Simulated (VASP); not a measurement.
Calculation: PBE GGA, VASP's PBE PAW potentials (set 64) (plane waves; VASP).

VASP input:

### INCAR
```
SYSTEM = Zn35FO35
PREC = Normal
ENCUT = 400
EDIFF = 1E-6
NELM = 100
ALGO = Fast
LREAL = Auto
LASPH = .TRUE.
ISMEAR = 0
SIGMA = 0.05
GGA = PE
LMAXMIX = 4
LWAVE = .FALSE.
LCHARG = .FALSE.
NELMIN = 4
ISYM = 0
NELECT = 636.0
ISPIN = 2
NUPDOWN = 2
MAGMOM = 71*0.0282
LORBIT = 11
LHYPERFINE = .TRUE.
```

**POSCAR**
```
Zn35FO35
1
    4.9323206973    -8.5430314063     0.0000000000
    4.9323206973     8.5430314063     0.0000000000
    0.0000000000     0.0000000000    10.5847754337
Zn O F
35 35 1
Direct
  0.2241524503   0.1119091590   0.2519545880
  0.1107668315   0.2211872358   0.0002979053
  0.2239960588   0.1109195366   0.7475744032
  0.1132873367   0.2202790960   0.5017765901
  0.2212116606   0.4429728938   0.2502693619
  0.1112899716   0.5557264450   0.0016488102
  0.2214864816   0.4432586199   0.7519121039
  0.1107252713   0.5545705719   0.5010415097
  0.2224689112   0.7781349235   0.2510392519
  0.1113025678   0.8886638180   0.0009145757
  0.2224008138   0.7779519358   0.7504132138
  0.1147848510   0.8925244919   0.4996877983
  0.5546138340   0.1119345656   0.2520385622
  0.4432883846   0.2198445797   0.9924856684
  0.5539486522   0.1109544542   0.7477290790
  0.5544162922   0.4418419609   0.2340355380
  0.4438484307   0.5565664342   0.0002307074
  0.5541728108   0.4414357281   0.7508772167
  0.4359404130   0.5615186360   0.5055900126
  0.5554670240   0.7789410023   0.2514809921
  0.4441790275   0.8887151112   0.0009052988
  0.5563759594   0.7788528809   0.7513649289
  0.4447024769   0.8925856116   0.4996371745
  0.8894230571   0.1120196886   0.2516579628
  0.7772703944   0.2212745423   0.0003796235
  0.8886754705   0.1105208754   0.7507501004
  0.7741107953   0.2203457441   0.5017068144
  0.8887341988   0.4430410134   0.2502504719
  0.7796792206   0.5565937585   0.0002572284
  0.8887769100   0.4433380802   0.7519211032
  0.7926546302   0.5616536227   0.5056070934
  0.8902859371   0.7790118609   0.2515018069
  0.7780074457   0.8891371299   0.0018521827
  0.8893054074   0.7788328039   0.7513437836
  0.7780572897   0.8892861767   0.4996709110
  0.2017665768   0.1012731886   0.4332730681
  0.1107069091   0.2220942805   0.1892266779
  0.2188296611   0.1089739305   0.9402407475
  0.1106337006   0.2220961522   0.6907124564
  0.2212974514   0.4427066764   0.4403080998
  0.1111035665   0.5552755216   0.1913488466
  0.2220652297   0.4443566898   0.9408843264
  0.1108622127   0.5547768102   0.6905223284
  0.2215363927   0.7761419254   0.4412350661
  0.1109961373   0.8876988773   0.1895634210
  0.2219689929   0.7770886922   0.9398193499
  0.1100736492   0.8874238044   0.6896249819
  0.5665244505   0.1013497280   0.4333279073
  0.4433493269   0.2199333443   0.1857271370
  0.5570281339   0.1091046482   0.9403374230
  0.4445328224   0.2220959168   0.7127794295
  0.4437540447   0.5557230368   0.1910948377
  0.5570759708   0.4471257807   0.9438892123
  0.4449885377   0.5552524771   0.6914009366
  0.5552922185   0.7767292258   0.4408871464
  0.4434801525   0.8877333248   0.1895894953
  0.5560743696   0.7779135320   0.9405396123
  0.4442114373   0.8874806975   0.6896401465
  0.8896936233   0.1122816486   0.4413197919
  0.7782071797   0.2221535357   0.1892790179
  0.8887132843   0.1106502036   0.9400634796
  0.7784251873   0.2222263617   0.6906992259
  0.8883994670   0.4428280451   0.4402550973
  0.7788917862   0.5557971516   0.1910774747
  0.8892311055   0.4443901715   0.9408988619
  0.7771634341   0.5552356547   0.6914029180
  0.8884095490   0.7768596182   0.4408845909
  0.7779202735   0.8890682584   0.1917816042
  0.8886965791   0.7779075493   0.9405084500
  0.7776981194   0.8885852777   0.6897146265
  0.5688671981   0.4707002744   0.4309588344
```

KPOINTS:
```
kpoints
0
Gamma
1 1 1
```

POTCAR, in this order: Zn O F (PBE.64 set). Program: vasp_gam. Read from the step before: WAVECAR.

The resulting files:

**OSZICAR**
```
       N       E                     dE             d eps       ncg     rms          rms(c)
DAV:   1    -0.313997681730E+03   -0.31400E+03   -0.33464E-05  1880   0.410E-02    0.220E-02
RMM:   2    -0.313997683963E+03   -0.22332E-05   -0.33991E-05  1724   0.110E-02    0.428E-02
RMM:   3    -0.313997678105E+03    0.58583E-05   -0.86568E-06  1349   0.603E-03    0.832E-03
RMM:   4    -0.313997678079E+03    0.25859E-07   -0.26785E-06  1176   0.213E-03
   1 F= -.31399768E+03 E0= -.31398524E+03  d E =-.248742E-01  mag=     2.0000
```

OUTCAR:
```
------------------------ aborting loop because EDIFF is reached ----------------------------------------
  FORCE on cell =-STRESS in cart. coord.  units (eV):
  Direction    XX          YY          ZZ          XY          YZ          ZX
  --------------------------------------------------------------------------------------
  Total      -28.4559392    -28.3534855    -31.3318968      0.3258529     -0.1029774     -0.1647004
  in kB      -51.1103145    -50.9262952    -56.2758828      0.5852713     -0.1849598     -0.2958218
  external PRESSURE =     -52.7708308 kB  Pullay stress =       0.0000000 kB
  volume of cell :      892.02
      direct lattice vectors                 reciprocal lattice vectors
     4.932320697 -8.543031406  0.000000000     0.101372159 -0.058527234  0.000000000
     4.932320697  8.543031406  0.000000000     0.101372159  0.058527234  0.000000000
     0.000000000  0.000000000 10.584775434     0.000000000  0.000000000  0.094475316
 POSITION                                       TOTAL-FORCE (eV/Angst)
 -----------------------------------------------------------------------------------
      1.65756     -0.95890      2.66688         0.009507     -0.003615     -0.000958
      1.63730      0.94332      0.00315        -0.004147      0.002885      0.006026
      1.65191     -0.96602      7.91291        -0.005398      0.000480     -0.000722
      1.64526      0.91403      5.31119        -0.000936      0.002221      0.008407
      3.27597      1.89451      2.64904        -0.001783      0.001071     -0.007449
      3.28994      3.79683      0.01745         0.002728     -0.003473     -0.000518
      3.27874      1.89461      7.95882        -0.001821      0.001372      0.003014
      3.28145      3.79178      5.30341         0.003426     -0.000675      0.002781
      4.93530      4.74707      2.65719        -0.005231     -0.000624     -0.002111
      4.93215      6.64102      0.00968        -0.002714     -0.002014     -0.002404
      4.93406      4.74609      7.94296         0.001930     -0.002627      0.001735
      4.96837      6.64425      5.28908         0.004793     -0.004272      0.007883
      3.28763     -3.78182      2.66777         0.002190      0.010944     -0.004031
      3.27078     -1.90889     10.50524        -0.003010      0.000599     -0.011277
      3.27952     -3.78451      7.91454         0.001646     -0.004688     -0.005797
      4.91387     -0.96173      2.47721         0.000279      0.002464     -0.006260
      4.93437      0.96295      0.00244        -0.000756      0.004497     -0.000496
      4.91066     -0.96312      7.94787        -0.000817      0.000249     -0.004482
      4.91979      1.07282      5.35156         0.006631     -0.001245     -0.001367
      6.58173      1.90915      2.66187         0.006401     -0.003458      0.000532
      6.57426      3.79769      0.00958        -0.003056     -0.003967      0.000265
      6.58578      1.90063      7.95303         0.001272      0.004302      0.000031
      6.59593      3.82628      5.28855        -0.005344      0.006017      0.013037
      4.93944     -6.64138      2.66374        -0.005536     -0.005232      0.007044
      4.92514     -4.74989      0.00402         0.000433     -0.009479      0.005306
      4.92836     -6.64780      7.94652         0.000031      0.000852      0.001663
      4.90498     -4.73083      5.31045         0.001292      0.001497      0.011805
      6.56874     -3.80757      2.64885         0.001927      0.000219     -0.009225
      6.59093     -1.90583      0.00272         0.001185     -0.000995     -0.001070
      6.57042     -3.80540      7.95892        -0.002268     -0.001188      0.002426
      6.67988     -1.97345      5.35174        -0.000988      0.010331      0.001062
      8.23351     -0.95062      2.66209         0.000770      0.007803     -0.001584
      8.22289      0.94938      0.01960        -0.009995      0.001239      0.010092
      8.22779     -0.94377      7.95281         0.004548      0.000730     -0.000530
      8.22387      0.95023      5.28890         0.005714      0.004706      0.000934
      1.49469     -0.85852      4.58610        -0.002525     -0.003008      0.001544
      1.64148      0.95159      2.00292         0.004904     -0.003747     -0.001926
      1.61683     -0.93850      9.95224        -0.005183      0.001131      0.002107
      1.64113      0.95223      7.31104        -0.000580      0.000969      0.000032
      3.27508      1.89151      4.66056         0.000537      0.003892      0.003629
      3.28680      3.79457      2.02538        -0.008594     -0.004489     -0.012150
      3.28701      1.89904      9.95905        -0.009377      0.010279     -0.006950
      3.28315      3.79238      7.30902         0.004291      0.002841      0.002425
      4.92087      4.73801      4.67037        -0.004203     -0.003177     -0.006722
      4.92588      6.63540      2.00649        -0.000991      0.003706      0.002187
      4.92767      4.74241      9.94778        -0.002903     -0.001884     -0.005911
      4.91998      6.64093      7.29953        -0.000541     -0.002917      0.001536
      3.29417     -3.97400      4.58668         0.003553     -0.000137     -0.000128
      3.27152     -1.90865      1.96588        -0.002402     -0.003378      0.004667
      3.28558     -3.82662      9.95326        -0.002938     -0.005728      0.001894
      3.28803     -1.90029      7.54461         0.003850      0.002230      0.019700
      4.92974      0.95655      2.02270        -0.004511      0.000961      0.004402
      4.95305     -0.93931      9.99086        -0.000524      0.001130     -0.009390
      4.93351      0.94199      7.31832        -0.003290     -0.004103     -0.004761
      6.56996      1.89174      4.66669         0.002340      0.000758      0.002073
      6.56597      3.79527      2.00676         0.002383     -0.005773      0.000745
      6.57966      1.89518      9.95540         0.009307      0.010458     -0.004103
      6.56833      3.78686      7.29969        -0.003809      0.000131      0.001606
      4.94206     -6.64145      4.67127        -0.007821     -0.002298      0.000589
      4.93410     -4.75038      2.00348         0.000669      0.003688     -0.000565
      4.92918     -6.64702      9.95036         0.002320      0.001628     -0.002494
      4.93553     -4.75162      7.31090        -0.001607     -0.003163     -0.003153
      6.56604     -3.80653      4.66000        -0.000205     -0.003486      0.006036
      6.58311     -1.90590      2.02251         0.002049     -0.005959      0.007176
      6.57785     -3.80029      9.95920         0.005125     -0.013778     -0.007783
      6.57182     -1.89594      7.31834        -0.003785      0.000119     -0.006975
      8.21364     -0.95297      4.66666         0.002619      0.000728      0.002602
      8.22212      0.94954      2.02997        -0.003970     -0.001739     -0.020506
      8.22023     -0.94647      9.95507         0.012501      0.002329     -0.004585
      8.21864      0.94731      7.30047         0.003902      0.001354     -0.001810
      5.12748     -0.83864      4.56160         0.006505      0.003511      0.011203
 -----------------------------------------------------------------------------------
    total drift:                               -0.026322     -0.002864      0.058516
  FREE ENERGIE OF THE ION-ELECTRON SYSTEM (eV)
  ---------------------------------------------------
  free  energy   TOTEN  =      -313.9976780791 eV

  energy  without entropy=     -313.9728039244  energy(sigma->0) =     -313.98524100

 total charge

# of ion       s       p       d       tot
------------------------------------------
    1        0.445   0.465   9.877  10.787
    2        0.442   0.459   9.886  10.787
    3        0.445   0.467   9.881  10.793
    4        0.450   0.475   9.878  10.803
    5        0.440   0.455   9.887  10.781
    6        0.439   0.454   9.886  10.779
    7        0.439   0.453   9.885  10.778
    8        0.441   0.456   9.886  10.783
    9        0.440   0.455   9.885  10.780
   10        0.442   0.459   9.886  10.787
   11        0.439   0.453   9.884  10.776
   12        0.447   0.470   9.880  10.798
   13        0.445   0.465   9.877  10.787
...
```
(Selected blocks of OUTCAR.)

At this cut-off the stress carries a Pulay error, which pulls relaxed volumes low. The cell is charged, with a uniform compensating background.  The supercell is sampled at Γ alone, which is coarse: total energies, pressure and levels can be off, energies of defects by several tenths of an eV.

The cell is a supercell with a defect, built from ZnO (wurtzite): F_O-vac_Zn, charge +1.
